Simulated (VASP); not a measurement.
Computed with PBEsol GGA, VASP's PBE PAW potentials (set 64) (plane waves; VASP).

VASP ran on this input.

File POSCAR:
```
Cu3Au
1.0
  3.6832373543   0.0000000000   0.0000000000
  0.0000000000   3.6832373543   0.0000000000
  0.0000000000   0.0000000000   3.6832373543
Cu Au
3 1
Cartesian
  0.0000000000   1.8416186772   1.8416186772
  1.8416186772   0.0000000000   1.8416186772
  1.8416186772   1.8416186772   0.0000000000
  0.0000000000   0.0000000000   0.0000000000
```

**KPOINTS**
```
Automatic mesh
0
Gamma
8 8 8
0 0 0
```

INCAR:
```
ISIF=3
LWAVE=.False.
LREAL=.False.   # projection in real space or not
IBRION=2
GGA=PS
SIGMA=0.1   # width (eV)
ISMEAR=1   # Methfessel-Paxton
ENCUT=500
ALGO=Normal
PSTRESS=100   # kbar
EDIFFG=-0.02
LASPH=.True.
EDIFF=1E-6
NELM=100   # most electronic steps
LMAXMIX=6   # l cut-off of mixed one-centre charges
PREC=Accurate
SYSTEM=Cu3Au
NSW=40   # most ionic steps
LCHARG=.False.
```

POTCAR, in this order: Cu Au (PBE.64 set). Program: vasp_std.

The run wrote:

OUTCAR:
```
 ion  position               nearest neighbor table
   1  0.000  0.500  0.500-   2 2.60   3 2.60   4 2.60   3 2.60   4 2.60   2 2.60   4 2.60   4 2.60
                             2 2.60   3 2.60   3 2.60   2 2.60
   2  0.500  0.000  0.500-   1 2.60   3 2.60   4 2.60   3 2.60   4 2.60   1 2.60   3 2.60   3 2.60
                             1 2.60   4 2.60   4 2.60   1 2.60
   3  0.500  0.500  0.000-   1 2.60   2 2.60   4 2.60   1 2.60   2 2.60   2 2.60   4 2.60   2 2.60
                             1 2.60   4 2.60   1 2.60   4 2.60
   4  0.000  0.000  0.000-   1 2.60   2 2.60   3 2.60   1 2.60   2 2.60   1 2.60   3 2.60   1 2.60
                             2 2.60   3 2.60   2 2.60   3 2.60
  LATTYP: Found a simple cubic cell.
 ALAT       =     3.6832373543
 Subroutine PRICEL returns:
 Original cell was already a primitive cell.
 Subroutine GETGRP returns: Found 48 space group operations
The static configuration has the point symmetry O_h .
The dynamic configuration has the point symmetry O_h .
 Subroutine INISYM returns: Found 48 space group operations
 Subroutine IBZKPT returns following result:
 Found     35 irreducible k-points:

 Following reciprocal coordinates:
            Coordinates               Weight
  0.000000  0.000000  0.000000      1.000000
  0.125000  0.000000  0.000000      6.000000
  0.250000  0.000000  0.000000      6.000000
...
```

**OSZICAR**
```
       N       E                     dE             d eps       ncg     rms          rms(c)
DAV:   1     0.343071528314E+03    0.34307E+03   -0.20218E+04  1916   0.267E+03
DAV:   2     0.104617269206E+02   -0.33261E+03   -0.32288E+03  1836   0.433E+02
DAV:   3    -0.194386422459E+02   -0.29900E+02   -0.28783E+02  2274   0.171E+02
DAV:   4    -0.202924034905E+02   -0.85376E+00   -0.84909E+00  2560   0.323E+01
DAV:   5    -0.203014218374E+02   -0.90183E-02   -0.90114E-02  2638   0.279E+00    0.180E+01
DAV:   6    -0.183591427653E+02    0.19423E+01   -0.32109E+01  2094   0.130E+02    0.789E+00
DAV:   7    -0.170570639458E+02    0.13021E+01   -0.83082E+00  2278   0.951E+01    0.551E+00
DAV:   8    -0.170424275925E+02    0.14636E-01   -0.55467E-01  2608   0.932E+00    0.355E+00
DAV:   9    -0.170429112995E+02   -0.48371E-03   -0.35968E-01  2792   0.144E+01    0.213E+00
DAV:  10    -0.170087689492E+02    0.34142E-01   -0.16491E-01  2962   0.109E+01    0.172E-01
DAV:  11    -0.170097984173E+02   -0.10295E-02   -0.13909E-02  2578   0.131E+00    0.221E-01
DAV:  12    -0.170096493863E+02    0.14903E-03   -0.33886E-04  2768   0.237E-01    0.807E-02
DAV:  13    -0.170096176721E+02    0.31714E-04   -0.17926E-04  2776   0.160E-01    0.896E-03
DAV:  14    -0.170096181157E+02   -0.44363E-06   -0.14807E-05  2010   0.507E-02    0.838E-03
DAV:  15    -0.170096181881E+02   -0.72356E-07   -0.17518E-07  1008   0.102E-02
   1 F= -.13890883E+02 E0= -.13889755E+02  d E =-.138909E+02
       N       E                     dE             d eps       ncg     rms          rms(c)
DAV:   1    -0.194458073006E+02   -0.24362E+01   -0.40473E+01  1982   0.116E+02    0.135E+01
DAV:   2    -0.178604066280E+02    0.15854E+01   -0.22855E+01  1998   0.117E+02    0.613E+00
DAV:   3    -0.168599056296E+02    0.10005E+01   -0.53429E+00  2138   0.770E+01    0.224E+00
DAV:   4    -0.168531815130E+02    0.67241E-02   -0.41197E-01  2398   0.663E+00    0.187E+00
DAV:   5    -0.168328599611E+02    0.20322E-01   -0.13464E-01  2870   0.853E+00    0.830E-01
DAV:   6    -0.168259525576E+02    0.69074E-02   -0.17406E-02  2762   0.243E+00    0.497E-01
DAV:   7    -0.168242393043E+02    0.17133E-02   -0.95147E-03  2824   0.178E+00    0.416E-02
DAV:   8    -0.168242779125E+02   -0.38608E-04   -0.84945E-04  1954   0.306E-01    0.312E-02
DAV:   9    -0.168242770784E+02    0.83411E-06   -0.12193E-05  2302   0.456E-02    0.211E-02
DAV:  10    -0.168242758702E+02    0.12083E-05   -0.16329E-06  1192   0.245E-02    0.227E-03
DAV:  11    -0.168242758703E+02   -0.11460E-09   -0.12444E-06  1058   0.125E-02
   2 F= -.13876816E+02 E0= -.13875536E+02  d E =0.140665E-01
       N       E                     dE             d eps       ncg     rms          rms(c)
DAV:   1    -0.177436593705E+02   -0.91938E+00   -0.13338E+01  2006   0.711E+01    0.688E+00
DAV:   2    -0.171587346718E+02    0.58492E+00   -0.55666E+00  1944   0.586E+01    0.254E+00
DAV:   3    -0.169824039920E+02    0.17633E+00   -0.11769E+00  2090   0.305E+01    0.168E+00
DAV:   4    -0.169623373680E+02    0.20067E-01   -0.51289E-02  2680   0.516E+00    0.109E+00
DAV:   5    -0.169547146564E+02    0.76227E-02   -0.29034E-02  2886   0.421E+00    0.460E-01
DAV:   6    -0.169531763374E+02    0.15383E-02   -0.59987E-03  2808   0.151E+00    0.131E-01
DAV:   7    -0.169531358247E+02    0.40513E-04   -0.13663E-03  2794   0.553E-01    0.396E-02
DAV:   8    -0.169531309033E+02    0.49214E-05   -0.13603E-04  2538   0.152E-01    0.114E-02
DAV:   9    -0.169531303567E+02    0.54667E-06   -0.49076E-06  1630   0.303E-02
   3 F= -.13910635E+02 E0= -.13909263E+02  d E =-.197523E-01
```

OUTCAR:
```
------------------------ aborting loop because EDIFF is reached ----------------------------------------
  FORCE on cell =-STRESS in cart. coord.  units (eV):
  Direction    XX          YY          ZZ          XY          YZ          ZX
  --------------------------------------------------------------------------------------
  Total        3.0278185      3.0278185      3.0278185     -0.0000000      0.0000000     -0.0000000
  in kB       99.5176080     99.5176080     99.5176080     -0.0000000      0.0000000     -0.0000000
  external PRESSURE =      -0.4823920 kB  Pullay stress =     100.0000000 kB
  volume of cell :       48.75
      direct lattice vectors                 reciprocal lattice vectors
     3.652976111 -0.000000000  0.000000000     0.273749395 -0.000000000 -0.000000000
     0.000000000  3.652976111 -0.000000000     0.000000000  0.273749395 -0.000000000
     0.000000000  0.000000000  3.652976111    -0.000000000  0.000000000  0.273749395
  FREE ENERGIE OF THE ION-ELECTRON SYSTEM (eV)
  ---------------------------------------------------
  free  energy   TOTEN  =       -16.9531303567 eV

  energy  without entropy=      -16.9490155601  energy(sigma->0) =      -16.95175876
  enthalpy is  TOTEN    =       -13.9106350710 eV   P V=        3.0424952857

 reached required accuracy - stopping structural energy minimisation
```
(Selected blocks of OUTCAR.)

CONTCAR:
```
Cu3Au
   1.00000000000000
     3.6529761111059451   -0.0000000000000000    0.0000000000000000
     0.0000000000000000    3.6529761111059451   -0.0000000000000000
     0.0000000000000000    0.0000000000000000    3.6529761111059451
  Cu              Au
     3     1
Direct
     0.0000000000000000    0.5000000000000000    0.5000000000000000
     0.5000000000000000    0.0000000000000000    0.5000000000000000
     0.5000000000000000    0.5000000000000000    0.0000000000000000
     0.0000000000000000    0.0000000000000000    0.0000000000000000
```

Energy and stress use the plane-wave basis of the starting cell.

The compound is Cu3Au in the L1_2 structure. This run relaxes it under an external pressure of 10 GPa. Symmetry was kept, so distortions that lower it aren't found.
